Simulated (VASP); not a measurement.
```
CELL_PARAMETERS angstrom
      0.00000     2.68523     2.67781
      2.73875     0.00000     2.67781
      2.73875     2.68523     0.00000
ATOMIC_POSITIONS crystal
  Ga 0.00000 0.00000 0.00000
  P  0.23640 0.26360 0.26360
```

These are PBE GGA, VASP's PBE PAW potentials (set 64) (plane waves; VASP 6.6.1) values and carry that method's errors. Numerical set-up: 400 eV cut-off, 8×8×8 Γ-centred mesh, Gaussian smearing of 0.050 eV, potentials Ga_d P.

Q: Give the stress tensor in GPa (positive for a compressed cell).

A: 
```
 3.72   0.00   0.00
 0.00   5.52  -2.69
 0.00  -2.69   5.71
```
The pressure is its mean diagonal, 4.99 GPa.

The compound is GaP in the zinc blende structure. The cell was not relaxed at this level, atoms are displaced from their ideal sites.
